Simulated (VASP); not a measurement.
Data:

```yaml
crystal:
  lattice:
    - [3.99951, 0.00000, 0.00000]
    - [0.00000, 3.99951, 0.00000]
    - [0.00000, 0.00000, 5.25982]
  atoms:
    - { symbol: Pb, position: [0.48753, 0.00042, 0.22925] }
    - { symbol: Pb, position: [0.00378, 0.50432, 0.77172] }
    - { symbol: O, position: [0.50628, 0.50186, 0.99725] }
    - { symbol: O, position: [0.00241, 0.99340, 0.00179] }
```

These are PBE GGA, VASP's PBE PAW potentials (set 64) (plane waves; VASP) values and carry that method's errors. Settings: 400 eV cut-off, 6×6×4 Γ-centred mesh, Gaussian smearing of 0.20 eV, potentials Pb_d O.

At this cut-off the stress carries a Pulay error, which pulls relaxed volumes low.

**Question.** Which forces act on the atoms, in eV/Å?

**Answer.** 
| atom | Fx | Fy | Fz |
|---|---|---|---|
| Pb1 | 0.297 | 0.019 | 0.050 |
| Pb2 | -0.039 | -0.149 | -0.128 |
| O3 | -0.123 | -0.119 | 0.126 |
| O4 | -0.136 | 0.249 | -0.048 |

**Question.** Give the stress tensor in GPa (positive for a compressed cell).

**Answer.** 
```
 0.49   0.01   0.67
 0.01  -0.27   0.42
 0.67   0.42  -1.09
```
The pressure is its mean diagonal, -0.29 GPa.

The structure comes from a computed database's PbO entry; how it stands against other phases isn't given here. The cell was not relaxed at this level, atoms are displaced from their ideal sites.
